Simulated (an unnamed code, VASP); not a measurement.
**Ga4SbP3 in two plane-wave programs**

One calculation is typed for both programs; each brings its own data sets. How far apart do they land? The cell is generated by rule, not measured, and may not be a known phase. The cell is taken from a series of runs on this material, whose earlier steps may have relaxed, scaled, displaced or heated it; both programs get it as it stands.

Method: plane waves, with VASP 6.6.1 beside it; HSE06, in the unnamed code.

The structure was built from a prototype and need not be the compound's stable phase.

**1. Set-up**

Symmetry: Amm2, No. 38, orthorhombic system. Conventional cell: a = 3.925 Å, b = 7.866 Å, c = 11.134 Å, α = 90.00°, β = 90.00°, γ = 90.00°. Nearest to Ga lie 2 P at 2.32 Å and 2 Sb at 2.51 Å. Ga has 3 P at 2.36 to 2.37 Å and 1 Sb at 2.54 Å nearest. Ga has 4 P at 2.40 to 2.42 Å nearest. Sb has 4 Ga at 2.51 to 2.54 Å nearest. Nearest to P lie 4 Ga at 2.32 to 2.42 Å. Nearest to P lie 4 Ga at 2.36 to 2.40 Å. It derives from GaP. Farther neighbours are not listed.

As a file:

```
Ga Sb P
1.0
     0.00000    5.56228   -5.56228
     5.56687    5.55637   -0.00591
     5.56687    0.00591   -5.55637
Ga Sb P
8 2 6
Direct
  0.01508 0.98492 0.98492
  0.00720 0.50639 0.00639
  0.48001 0.50639 0.00639
  0.49846 0.00154 0.00154
  0.01508 0.48492 0.48492
  0.00720 0.00639 0.50639
  0.48001 0.00639 0.50639
  0.49846 0.50154 0.50154
  0.87470 0.37530 0.87530
  0.87470 0.87530 0.37530
  0.87487 0.87476 0.87476
  0.37562 0.87476 0.87476
  0.37405 0.37595 0.87595
  0.87487 0.37476 0.37476
  0.37562 0.37476 0.37476
  0.37405 0.87595 0.37595
```

**2. VASP: single point, HSE06**

A single point takes one fixed geometry, so differences don't come from the geometry; what else differs is listed under the comparison.

Lines of VASP's logs that name or quote its potential files are left out.

The run reads the wave functions of an earlier VASP run, which isn't shown here.

Contents of INCAR:

```
SYSTEM = Ga4SbP3
PREC = Accurate
ENCUT = 400
EDIFF = 1E-06
NELM = 100
ISMEAR = -1
SIGMA = 0.03
LREAL = .FALSE.
ALGO = Normal
LHFCALC = .TRUE.
AEXX = 0.25
GGA = PE
HFSCREEN = 0.208
LASPH = .TRUE.
NBANDS = 89
PRECFOCK = Fast
LORBIT = 11
LWAVE = .FALSE.
LCHARG = .FALSE.
ISIF = 2
```

Contents of POSCAR:

```
Ga4SbP3
1.0
    0.0000000000      5.5622838316     -5.5622838316
    5.5668699055      5.5563715442     -0.0059122874
    5.5668699055      0.0059122874     -5.5563715442
Ga Sb P
8 2 6
Direct
    0.0150807032      0.9849192968      0.9849192968
    0.0071999267      0.5063927599      0.0063927599
    0.4800145535      0.5063927599      0.0063927599
    0.4984583554      0.0015416446      0.0015416446
    0.0150807032      0.4849192968      0.4849192968
    0.0071999267      0.0063927599      0.5063927599
    0.4800145535      0.0063927599      0.5063927599
    0.4984583554      0.5015416446      0.5015416446
    0.8747038156      0.3752961844      0.8752961844
    0.8747038156      0.8752961844      0.3752961844
    0.8748706443      0.8747555913      0.8747555913
    0.3756181730      0.8747555913      0.8747555913
    0.3740538283      0.3759461717      0.8759461717
    0.8748706443      0.3747555913      0.3747555913
    0.3756181730      0.3747555913      0.3747555913
    0.3740538283      0.8759461717      0.3759461717
```

Contents of KPOINTS:

```
Automatic mesh
0
Gamma
2 2 2
0 0 0
```

Potentials, in the order of the species: Ga_d, Sb and P (PBE family, release 64).

Launch:

```sh
$ export OMP_NUM_THREADS=3
$ mpirun -np 1 vasp_std
```

Numbers of over 12 decimals in the logs are rounded to 6 here.

What it wrote:

```text
[banner, memory and clock lines left out]
running    1 mpi-ranks, on    1 nodes
 distrk:  each k-point on    1 cores,    1 groups
 distr:  one band on    1 cores,    1 groups
 Offloading initialized ...    1 GPUs detected
 POSCAR found type information on POSCAR GaSbP
 POSCAR found :  3 types and      16 ions
 LDA part: xc-table for (Slater+PW92), standard interpolation
 found WAVECAR, reading the header
 POSCAR, INCAR and KPOINTS ok, starting setup
 FFT: planning ... GRIDC
 FFT: planning ... GRID_SOFT
 FFT: planning ... GRID
 reading WAVECAR
 the WAVECAR file was read successfully
 initial charge from wavefunction
 entering main loop
       N       E                     dE             d eps       ncg     rms          rms(c)
DAV:   1    -0.802953909861E+02   -0.80295E+02   -0.87926E+00  1300   0.225E+01    0.285E+01
DAV:   2    -0.803179857130E+02   -0.22595E-01   -0.86235E-01  1114   0.575E+00    0.187E+01
DAV:   3    -0.803151989699E+02    0.27867E-02   -0.15392E-01  1284   0.209E+00    0.124E+01
DAV:   4    -0.803130094803E+02    0.21895E-02   -0.13046E-02  1188   0.575E-01    0.771E+00
DAV:   5    -0.803118763585E+02    0.11331E-02   -0.11373E-03  1196   0.144E-01    0.471E+00
DAV:   6    -0.803115330890E+02    0.34327E-03   -0.27815E-04  1076   0.648E-02    0.283E+00
DAV:   7    -0.803114206867E+02    0.11240E-03   -0.67727E-05  1204   0.337E-02    0.169E+00
DAV:   8    -0.803113829048E+02    0.37782E-04   -0.17948E-05  1028   0.185E-02    0.100E+00
DAV:   9    -0.803113716934E+02    0.11211E-04   -0.67444E-06   900   0.115E-02    0.593E-01
DAV:  10    -0.803113697321E+02    0.19613E-05   -0.24872E-06   812   0.836E-03    0.351E-01
DAV:  11    -0.803113701320E+02   -0.39987E-06   -0.91184E-07   628   0.647E-03
   1 F= -.80311370E+02 E0= -.80311370E+02  d E =-.106761E-07
```

Hardware: 1 × NVIDIA H100 80GB HBM3 (shared with other runs) with 1 MPI rank × 3 threads of AMD EPYC 7R13 (Zen 3), shared host.

Parts of OUTCAR (step 2):

```text
ion  position               nearest neighbor table
   1  0.015  0.985  0.985-  12 2.32  11 2.32   9 2.51  10 2.51
   2  0.007  0.506  0.006-  13 2.36  11 2.37  14 2.37   9 2.54
   3  0.480  0.506  0.006-  13 2.36  12 2.37  15 2.37   9 2.54
   4  0.498  0.002  0.002-  13 2.40  16 2.40  11 2.42  12 2.42
   5  0.015  0.485  0.485-  15 2.32  14 2.32   9 2.51  10 2.51
   6  0.007  0.006  0.506-  16 2.36  14 2.37  11 2.37  10 2.54
   7  0.480  0.006  0.506-  16 2.36  15 2.37  12 2.37  10 2.54
   8  0.498  0.502  0.502-  13 2.40  16 2.40  14 2.42  15 2.42
   9  0.875  0.375  0.875-   1 2.51   5 2.51   3 2.54   2 2.54
  10  0.875  0.875  0.375-   1 2.51   5 2.51   7 2.54   6 2.54
  11  0.875  0.875  0.875-   1 2.32   2 2.37   6 2.37   4 2.42
  12  0.376  0.875  0.875-   1 2.32   3 2.37   7 2.37   4 2.42
  13  0.374  0.376  0.876-   3 2.36   2 2.36   4 2.40   8 2.40
  14  0.875  0.375  0.375-   5 2.32   6 2.37   2 2.37   8 2.42
  15  0.376  0.375  0.375-   5 2.32   3 2.37   7 2.37   8 2.42
  16  0.374  0.876  0.376-   7 2.36   6 2.36   4 2.40   8 2.40

  LATTYP: Found a body centered orthorhombic cell.
 ALAT       =     7.8495347584
 B/A-ratio  =     1.0021303777
 C/A-ratio  =     1.4183948672

 Subroutine GETGRP returns: Found  4 space group operations
 (whereof  4 operations were pure point group operations)

The static configuration has the point symmetry C_2v.

 Found      5 irreducible k-points:

   k-points           NKPTS =      5   k-points in BZ     NKDIM =      8   number of bands    NBANDS=     89

   dimension x,y,z NGX =    54 NGY =   54 NGZ =   54
   dimension x,y,z NGXF=   108 NGYF=  108 NGZF=  108

   ENCUT  =  400.0 eV  29.40 Ry    5.42 a.u.  12.83 12.83 12.83*2*pi/ulx,y,z

   NELECT =     144.0000    total number of electrons

 k-points in reciprocal lattice and weights: Automatic mesh
   0.00000000  0.00000000  0.00000000       0.125
   0.50000000  0.00000000  0.00000000       0.250
   0.00000000  0.50000000  0.00000000       0.250
   0.50000000  0.50000000  0.00000000       0.250
   0.00000000  0.50000000  0.50000000       0.125

  exchange ACFDT corr.  =         0.00000000  see jH, gK, PRB 81, 115126

 average (electrostatic) potential at core
       1 -57.9044       2 -58.1582       3 -58.1581       4 -58.4387       5 -57.9043
       6 -58.1581       7 -58.1582       8 -58.4387       9 -82.5977      10 -82.5977
      11 -79.6785      12 -79.6785      13 -79.7663      14 -79.6785      15 -79.6785
      16 -79.7663

 E-fermi :   5.8002

 k-point     1 :       0.0000    0.0000    0.0000
  band No.  band energies     occupation
    ...
     68       3.6540      2.00000
     69       3.9675      2.00000
     70       4.8209      2.00000
     71       4.8755      2.00000
     72       5.2888      2.00000
     73       6.3122      0.00000
     74       6.4545      0.00000
     75       6.4687      0.00000
     76       6.6418      0.00000
     77       6.6943      0.00000
    ...

 k-point     2 :       0.5000    0.0000    0.0000
  band No.  band energies     occupation
    ...
     68       3.0482      2.00000
     69       3.4714      2.00000
     70       3.4776      2.00000
     71       4.3766      2.00000
     72       4.8263      2.00000
     73       6.8883      0.00000
     74       7.2835      0.00000
     75       7.3570      0.00000
     76       7.3702      0.00000
     77       7.4173      0.00000
    ...

 k-point     3 :       0.0000    0.5000    0.0000
  band No.  band energies     occupation
    ...
     68       2.4296      2.00000
     69       4.0929      2.00000
     70       4.0929      2.00000
     71       4.1049      2.00000
     72       4.1049      2.00000
     73       7.0449      0.00000
     74       7.0449      0.00000
     75       7.5445      0.00000
     76       7.5445      0.00000
     77       7.6531      0.00000
    ...

  Total        7.2058071      7.2963999      7.2963999      0.0000000     -0.0128459      0.0000000
  in kB       33.5869122     34.0091736     34.0091736      0.0000000     -0.0598759      0.0000000
  external PRESSURE =      33.8684198 kB  Pullay stress =       0.0000000 kB

  energy-cutoff  :      400.00
  volume of cell :      343.73
      direct lattice vectors                 reciprocal lattice vectors
     0.000000000  5.562283832 -5.562283832    -0.089817080  0.089891134 -0.089891134
     5.566869905  5.556371544 -0.005912287     0.089817080  0.090082636  0.090082636
     5.566869905  0.005912287 -5.556371544     0.089817080 -0.090082636 -0.090082636

 POSITION                                       TOTAL-FORCE (eV/Angst)
 -----------------------------------------------------------------------------------
     10.96584      5.56228     -5.56228         0.085752     -0.000000      0.000000
      2.85461      2.85379     -0.07856        -0.036088     -0.032772      0.032772
      2.85461      5.48372     -2.70849        -0.036088      0.032772     -0.032772
      0.01716      2.78114     -2.78114         0.004913     -0.000000      0.000000
      5.39897      2.78114     -2.78114         0.085752     -0.000000      0.000000
      2.85461      0.07856     -2.85379        -0.036088     -0.032772      0.032772
      2.85461      2.70849     -5.48372        -0.036088      0.032772     -0.032772
      5.58403      5.56228     -5.56228         0.004913     -0.000000      0.000000
      6.96189      6.95581     -9.73104        -0.001739      0.000000     -0.000000
      6.96189      9.73104     -6.95581        -0.001739      0.000000     -0.000000
      9.73930      9.73192     -9.73192         0.005107     -0.028796      0.028796
      9.73930      6.95493     -6.95493         0.005107      0.028796     -0.028796
      6.96912      4.17467     -6.94990        -0.026964      0.000000      0.000000
      4.17243      6.95078     -6.95078         0.005107     -0.028796      0.028796
      4.17243      4.17379     -4.17379         0.005107      0.028796     -0.028796
      6.96912      6.94990     -4.17467        -0.026964      0.000000      0.000000
 -----------------------------------------------------------------------------------
    total drift:                               -0.002913     -0.000054      0.000072

  FREE ENERGIE OF THE ION-ELECTRON SYSTEM (eV)
  ---------------------------------------------------
  free  energy   TOTEN  =       -80.3113701320 eV

  energy  without entropy=      -80.3113701213  energy(sigma->0) =      -80.31137013

 total charge
# of ion       s       p       d       tot
------------------------------------------
    1        0.839   0.941  10.024  11.803
    2        0.823   0.867  10.022  11.712
    3        0.823   0.867  10.022  11.712
    4        0.807   0.785  10.017  11.608
    5        0.839   0.941  10.024  11.803
    6        0.823   0.867  10.022  11.712
    7        0.823   0.867  10.022  11.712
    8        0.807   0.785  10.017  11.608
    9        1.117   1.740   0.036   2.892
   10        1.117   1.740   0.036   2.892
   11        1.005   1.553   0.000   2.557
   12        1.005   1.553   0.000   2.557
   13        1.005   1.544   0.000   2.549
   14        1.005   1.553   0.000   2.557
   15        1.005   1.553   0.000   2.557
   16        1.005   1.544   0.000   2.549
--------------------------------------------------
tot         14.845  19.696  80.242 114.782

[... 2 further parts left out ...]
```

The run ends at a pressure of 3.39 GPa, with forces up to 0.086 eV/Å.

[end of part 1 of 2]

[Lines on the potential files, build, host, timing and source positions are cut from VASP's logs without a mark.]

[Logs are printed without paths, hosts, clocks, repeated set-up lines and the standing remarks that a program may print on its own settings, such as how far it seeks lower states.]

[Hosts, paths, dates, database ids (printed as entryN), source tags and the programs' standing remarks are cut or masked in the printed files.]

[VASP runs that did not converge can be left out without a line of their own.]
